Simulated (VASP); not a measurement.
# NdMg3 (I4/mmm) in VASP: single point with PBEsol

Aim: the single point of NdMg3 with PBEsol.

Program: VASP 6.6.1. These are calculated values, not measurements. Logs are shortened: lines on timing, memory, paths and dates and some standing lists are left out, and cuts for length are marked.

### 1 The cell of the first run

The structure is tetragonal, space group I4/mmm (No. 139). Conventional cell: a = 5.187 Å, b = 5.187 Å, c = 7.400 Å, α = 90.00°, β = 90.00°, γ = 90.00°. Nd (site symmetry 4/mmm) has 14 Mg at 3.19 to 3.70 Å within 4.2 Å. Mg (site symmetry 4/mmm) has 8 Mg at 3.19 Å and 6 Nd at 3.67 to 3.70 Å within 4.2 Å. Mg (site symmetry -4m2) has 4 Nd at 3.19 Å and 10 Mg at 3.19 to 3.70 Å within 4.2 Å.

### 2 Single point, PBEsol, collinear spin, ferromagnetic start

POSCAR reads:

```
NdMg3
1.0
   -2.5935283177      2.5935283177      3.6999395841
    2.5935283177     -2.5935283177      3.6999395841
    2.5935283177      2.5935283177     -3.6999395841
Nd Mg
1 3
Direct
    0.0000000000      0.0000000000      0.0000000000
    0.5000000000      0.5000000000      0.0000000000
    0.7500000000      0.2500000000      0.5000000000
    0.2500000000      0.7500000000      0.5000000000
```

INCAR.step1 reads:

```
  PREC = Accurate
  ENCUT = 520
  EDIFF = 1E-6
  ISMEAR = 0
  SIGMA = 0.05
  LREAL = F
  LASPH = T
  NELM = 150
  ALGO = Normal
  ISIF = 2
  LWAVE = F
  LCHARG = T
  ISPIN = 2
  MAGMOM = 3.72 0 0 0
  LMAXMIX = 6
  GGA = PS
  NBANDS = 22
```

KPOINTS.step1 reads:

```
Automatic mesh
0
Gamma
  10 10 10
```

INCAR.step2 reads:

```
  PREC = Accurate
  ENCUT = 520
  EDIFF = 1E-6
  ISMEAR = -5
  SIGMA = 0.05
  LREAL = F
  LASPH = T
  NELM = 150
  ALGO = Normal
  ISIF = 2
  LWAVE = F
  LCHARG = F
  ISPIN = 2
  MAGMOM = 3.72 0 0 0
  LORBIT = 11
  LMAXMIX = 6
  GGA = PS
  NEDOS = 2001
  ICHARG = 11
```

KPOINTS.step2 reads:

```
Automatic mesh
0
Gamma
  15 15 15
```

Potentials or basis: VASP PAW PBE potentials, release 64 (Nd, Mg).

The run is started by

```sh
cat potpaw_PBE.64/Nd/POTCAR potpaw_PBE.64/Mg/POTCAR > POTCAR
cp INCAR.step1 INCAR
cp KPOINTS.step1 KPOINTS
mpirun -np 1 vasp_std > vasp.out
cp INCAR.step2 INCAR
cp KPOINTS.step2 KPOINTS
mpirun -np 1 vasp_std > vasp.out
```

OUTCAR:

```text
PREC = Accurate
   ENCUT = 520
   EDIFF = 1E-6
   ISMEAR = -5
   LREAL = F
   LASPH = T
   NELM = 150
   ISIF = 2
   ISPIN = 2
   LORBIT = 11
   GGA = PS
   ICHARG = 11

 ion  position               nearest neighbor table
   1  0.000  0.000  0.000-   3 3.19   4 3.19   3 3.19   4 3.19   3 3.19   4 3.19   3 3.19   4 3.19

   2  0.500  0.500  0.000-   4 3.19   3 3.19   4 3.19   3 3.19   3 3.19   4 3.19   3 3.19   4 3.19

   3  0.750  0.250  0.500-   2 3.19   1 3.19   2 3.19   1 3.19   1 3.19   2 3.19   1 3.19   2 3.19

   4  0.250  0.750  0.500-   1 3.19   2 3.19   1 3.19   2 3.19   1 3.19   2 3.19   1 3.19   2 3.19

  LATTYP: Found a body centered tetragonal cell.
 ALAT       =     5.1870566354
 C/A-ratio  =     1.4266046601

  Lattice vectors:

 A1 = (  -2.5935283177,   2.5935283177,   3.6999395841)
 A2 = (   2.5935283177,  -2.5935283177,   3.6999395841)
 A3 = (   2.5935283177,   2.5935283177,  -3.6999395841)

Analysis of symmetry for initial positions (statically):
=====================================================================
 Subroutine PRICEL returns:
 Original cell was already a primitive cell.

 Routine SETGRP: Setting up the symmetry group for a
 body centered tetragonal supercell.

 Subroutine GETGRP returns: Found 16 space group operations
 (whereof 16 operations were pure point group operations)
 out of a pool of 16 trial point group operations.

The static configuration has the point symmetry D_4h.

Analysis of symmetry for dynamics (positions and initial velocities):
=====================================================================
 Subroutine PRICEL returns:
 Original cell was already a primitive cell.

 Routine SETGRP: Setting up the symmetry group for a
 body centered tetragonal supercell.

 Subroutine GETGRP returns: Found 16 space group operations
 (whereof 16 operations were pure point group operations)
 out of a pool of 16 trial point group operations.

The dynamic configuration has the point symmetry D_4h.

Analysis of structural, dynamic, and magnetic symmetry:
=====================================================================
 Subroutine PRICEL returns:
 Original cell was already a primitive cell.

 Routine SETGRP: Setting up the symmetry group for a
 body centered tetragonal supercell.

 Subroutine GETGRP returns: Found 16 space group operations
 (whereof 16 operations were pure point group operations)
 out of a pool of 16 trial point group operations.

The overall configuration has the point symmetry D_4h.

 Subroutine INISYM returns: Found 16 space group operations
 (whereof 16 operations are pure point group operations),
 and found     1 'primitive' translations

----------------------------------------------------------------------------------------

                                     Primitive cell

  volume of cell :      99.5489

  direct lattice vectors                    reciprocal lattice vectors
    -2.593528318  2.593528318  3.699939584     0.000000000  0.192787561  0.135137342
     2.593528318 -2.593528318  3.699939584     0.192787561  0.000000000  0.135137342
     2.593528318  2.593528318 -3.699939584     0.192787561  0.192787561  0.000000000

  length of vectors
     5.209830246  5.209830246  5.209830246     0.235433950  0.235433950  0.272642784

  position of ions in fractional coordinates (direct lattice)
     0.000000000  0.000000000  0.000000000
     0.500000000  0.500000000  0.000000000
     0.750000000  0.250000000  0.500000000
     0.250000000  0.750000000  0.500000000

  ion indices of the primitive-cell ions
   primitive index   ion index
                 1           1
                 2           2
                 3           3
                 4           4

----------------------------------------------------------------------------------------

 KPOINTS: Automatic mesh

Automatic generation of k-mesh.
 Grid dimensions read from file:
 generate k-points for:   15   15   15

 Generating k-lattice:

  Cartesian coordinates                     Fractional coordinates (reciprocal lattice)
     0.000000000  0.012852504  0.009009156     0.066666667  0.000000000  0.000000000
     0.012852504  0.000000000  0.009009156     0.000000000  0.066666667  0.000000000
     0.012852504  0.012852504  0.000000000     0.000000000  0.000000000  0.066666667

  Length of vectors
     0.015695597  0.015695597  0.018176186

  Shift w.r.t. Gamma in fractional coordinates (k-lattice)
     0.000000000  0.000000000  0.000000000

 TETIRR: Found   4311 inequivalent tetrahedra from    20250

 Subroutine IBZKPT returns following result:
 ===========================================

 Found    288 irreducible k-points:

 Following reciprocal coordinates:
            Coordinates               Weight
  0.000000  0.000000  0.000000      1.000000
  0.066667 -0.000000  0.000000      8.000000
  0.133333 -0.000000  0.000000      8.000000
  0.200000 -0.000000  0.000000      8.000000
  0.266667 -0.000000  0.000000      8.000000
  0.333333 -0.000000  0.000000      8.000000
[... 16 lines left out ...]
  0.133333  0.133333  0.000000      8.000000
  0.200000  0.133333  0.000000     16.000000
 [... further k-points ...]
   k-points           NKPTS =    288   k-points in BZ     NKDIM =    288   number of bands    NBANDS=     16
   number of dos      NEDOS =   2001   number of ions     NIONS =      4
   total plane-waves  NPLWV =  64000
   dimension x,y,z NGX =    40 NGY =   40 NGZ =   40
   dimension x,y,z NGXF=    80 NGYF=   80 NGZF=   80
   ions per type =               1   3
   NGX,Y,Z   is equivalent  to a cutoff of  12.76, 12.76, 12.76 a.u.
   NGXF,Y,Z  is equivalent  to a cutoff of  25.53, 25.53, 25.53 a.u.
 SYSTEM =  unknown system
   PREC   = accura    normal or accurate (medium, high low for compatibility)
   ISTART =      0    job   : 0-new  1-cont  2-samecut
   ICHARG =     11    charge: 1-file 2-atom 10-const
   ISPIN  =      2    spin polarized calculation?
   LNONCOLLINEAR =      F non collinear calculations
   LSORBIT =      F    spin-orbit coupling
   LASPH  =      T    aspherical Exc in radial PAW
   ENCUT  =  520.0 eV  38.22 Ry    6.18 a.u.   9.69  9.69  9.69*2*pi/ulx,y,z
   NELM   =    150;   NELMIN=  2; NELMDL=  0     # of ELM steps
   EDIFF  = 0.1E-05   stopping-criterion for ELM
   LREAL  =      F    real-space projection
   EDIFFG = 0.1E-04   stopping-criterion for IOM
   NSW    =      0    number of steps for IOM
   IBRION =     -1    ionic relax: 0-MD 1-quasi-New 2-CG
   NFREE  =      0    steps in history (QN), initial steepest desc. (CG)
   ISIF   =      2    stress and relaxation
   ISYM   =      2    0-nonsym 1-usesym 2-fastsym
   POTIM  = 0.5000    time-step for ionic-motion
   TEBEG  =    0.0;   TEEND  =   0.0 temperature during run
   PSTRESS=    0.0 pullay stress
   NELECT =      20.0000    total number of electrons
   NUPDOWN=      -1.0000    fix difference up-down
   EMIN   =  10.00;   EMAX   =-10.00  energy-range for DOS
   EFERMI =   0.00;   METHOD = LEGACY
   ISMEAR =    -5;   SIGMA  =   0.05  broadening in eV -4-tet -1-fermi 0-gaus
   EFERMI_NEDOS =   21; number of points for ismear=-14 and -15
   IALGO  =     38    algorithm
   IMIX   =      4    mixing-type and parameters
     AMIX     =   0.40;   BMIX     =  1.00
     AMIX_MAG =   1.60;   BMIX_MAG =  1.00
  volume/ion in A,a.u.               =      24.89       167.95
  Fermi-wavevector in a.u.,A,eV,Ry     =   0.958825  1.811916 12.508450  0.919345
  Thomas-Fermi vector in A             =   2.087967
   LORBIT       =     11    0 simple, 1 ext, 2 COOP (PROOUT), +10 PAW based schemes
   GGA     = PS    functional components
   LHFCALC =     F    Hartree Fock is set to
   AEXX    =    0.0000 exact exchange contribution
   IVDW    =     0    specifies the selected vdW correction
   LEPSILON=     F    determine dielectric tensor
   LRPA    =     F    only Hartree local field effects (RPA)
 spin polarized calculation
 Fermi weights with tetrahedron method with Bloechl corrections
  energy-cutoff  :      520.00
  volume of cell :       99.55
 maximum number of plane-waves:      2709

 number of electron      20.0000006 magnetization       3.5991588

 Free energy of the ion-electron system (eV)
  ---------------------------------------------------
  ext. energy  EPLUGINS =         0.00000000
  ---------------------------------------------------
  free energy    TOTEN  =       -12.34434456 eV

  energy without entropy =      -12.34434456  energy(sigma->0) =      -12.34434456

 E-fermi :   3.1744     XC(G=0):  -9.1592

 val. band max:        3.1883725165   @ k =  -0.3333  -0.3333   0.0667
 cond. band min:       3.0918066515   @ k =  -0.2667   0.4667   0.2667
 fundamental gap:     -0.0965658649
 Fermi energy:         3.1743619839

 spin component 1

 k-point     1 :       0.0000    0.0000    0.0000
  band No.  band energies     occupation
      1     -34.1101      1.00000
      2     -15.3697      1.00000
      3     -15.3601      1.00000
      4     -15.3601      1.00000
      5      -2.7681      1.00000
      6       2.5229      1.00000
[... 8 lines left out ...]
     15       3.6543      0.00000
     16       4.1438      0.00000

 k-point     2 :       0.0667   -0.0000    0.0000
  band No.  band energies     occupation
      1     -34.1101      1.00000
      2     -15.3706      1.00000
      3     -15.3616      1.00000
      4     -15.3604      1.00000
      5      -2.7229      1.00000
      6       2.3652      1.00000
[... 8 lines left out ...]
     15       3.6530      0.00000
     16       4.0766      0.00000
[... 387 lines left out ...]
      5      -2.2988      1.00000
      6       1.6971      1.00000
[... 8 lines left out ...]
     15       3.4795      0.00000
     16       3.6496      0.00000

 k-point    24 :       0.2000    0.1333    0.0000
  band No.  band energies     occupation
      1     -34.1094      1.00000
      2     -15.3903      1.00000
      3     -15.3695      1.00000
      4     -15.3667      1.00000
      5      -2.0319      1.00000
      6       1.3725      1.00000
[... 8 lines left out ...]
     15       3.4674      0.00000
     16       3.6435      0.00000

 [... further k-points ...]

 spin component 2

 k-point     1 :       0.0000    0.0000    0.0000
  band No.  band energies     occupation
      1     -32.5734      1.00000
      2     -14.2345      1.00000
      3     -14.2057      1.00000
      4     -14.2057      1.00000
      5      -2.6556      1.00000
      6       2.7908      1.00000
[... 8 lines left out ...]
     15       5.1344      0.00000
     16       5.2477      0.00000

 k-point     2 :       0.0667   -0.0000    0.0000
  band No.  band energies     occupation
      1     -32.5733      1.00000
      2     -14.2356      1.00000
      3     -14.2076      1.00000
      4     -14.2061      1.00000
      5      -2.6098      1.00000
      6       2.6500      1.00000
[... 8 lines left out ...]
     15       5.1365      0.00000
     16       5.2476      0.00000
[... 387 lines left out ...]
      5      -2.1812      1.00000
      6       1.9208      1.00000
[... 8 lines left out ...]
     15       5.2367      0.00000
     16       5.4684      0.00000

 k-point    24 :       0.2000    0.1333    0.0000
  band No.  band energies     occupation
      1     -32.5725      1.00000
      2     -14.2567      1.00000
      3     -14.2194      1.00000
      4     -14.2156      1.00000
      5      -1.9120      1.00000
      6       1.5647      1.00000
[... 8 lines left out ...]
     15       5.2553      0.00000
     16       5.5398      0.00000

 [... further k-points ...]

------------------------ aborting loop because EDIFF is reached ----------------------------------------

  FORCE on cell =-STRESS in cart. coord.  units (eV):
  Direction    XX          YY          ZZ          XY          YZ          ZX
  --------------------------------------------------------------------------------------
  -------------------------------------------------------------------------------------
  Total        0.8910935      0.8910935      0.8957729      0.0000000      0.0000000      0.0000000
  in kB       14.3415881     14.3415881     14.4169003      0.0000000      0.0000000      0.0000000
  external PRESSURE =      14.3666922 kB  Pullay stress =       0.0000000 kB

 VOLUME and BASIS-vectors are now :
 -----------------------------------------------------------------------------
  energy-cutoff  :      520.00
  volume of cell :       99.55
      direct lattice vectors                 reciprocal lattice vectors
    -2.593528318  2.593528318  3.699939584     0.000000000  0.192787561  0.135137342
     2.593528318 -2.593528318  3.699939584     0.192787561  0.000000000  0.135137342
     2.593528318  2.593528318 -3.699939584     0.192787561  0.192787561  0.000000000

 POSITION                                       TOTAL-FORCE (eV/Angst)
 -----------------------------------------------------------------------------------
      0.00000      0.00000      0.00000        -0.000000     -0.000000     -0.000000
      0.00000      0.00000      3.69994        -0.000000     -0.000000     -0.000000
      0.00000      2.59353      1.84997        -0.000000      0.000000      0.000000
      2.59353      0.00000      1.84997         0.000000     -0.000000      0.000000
 -----------------------------------------------------------------------------------
    total drift:                               -0.000000     -0.000000     -0.000000

  FREE ENERGIE OF THE ION-ELECTRON SYSTEM (eV)
  ---------------------------------------------------
  free  energy   TOTEN  =       -12.3443445648 eV

  energy  without entropy=      -12.3443445648  energy(sigma->0) =      -12.34434456

 total charge

# of ion       s       p       d       f       tot
--------------------------------------------------
    1        1.981   5.376   0.572   3.275  11.204
    2        0.195   0.136   0.009   0.000   0.340
    3        0.236   0.132   0.010   0.000   0.378
    4        0.236   0.132   0.010   0.000   0.378
--------------------------------------------------
tot          2.648   5.775   0.601   3.275  12.299

 magnetization (x)

# of ion       s       p       d       f       tot
--------------------------------------------------
    1       -0.008  -0.118   0.076   3.234   3.183
    2       -0.004  -0.002   0.001   0.000  -0.005
    3       -0.000   0.007   0.001   0.000   0.008
    4       -0.000   0.007   0.001   0.000   0.008
--------------------------------------------------
tot         -0.012  -0.107   0.079   3.234   3.193
```

Run time: 20 min. Hardware: 1 thread of AMD EPYC 9R45 (Zen 5), shared host; peak memory 0.89 GiB.

Results:

```yaml
Net_moment: 3.60 μB per cell
Site_moments: Nd +3.18; Mg -0.01, +0.01 (each value once) μB
Valence_electrons_inside_the_program's_atomic_spheres: Nd 11.20; Mg 0.34, 0.38 (each value once)
```

Caveat: the magnetic or orbital state may not be the lowest; the PAW data sets were made with another functional, which shifts forces and pressure a little; spin-orbit coupling is left out, which moves the levels of the heavy elements; semilocal functionals describe open f shells poorly, which spoils levels, moments and volumes. The state reached can hang on the start; a lower one may exist.
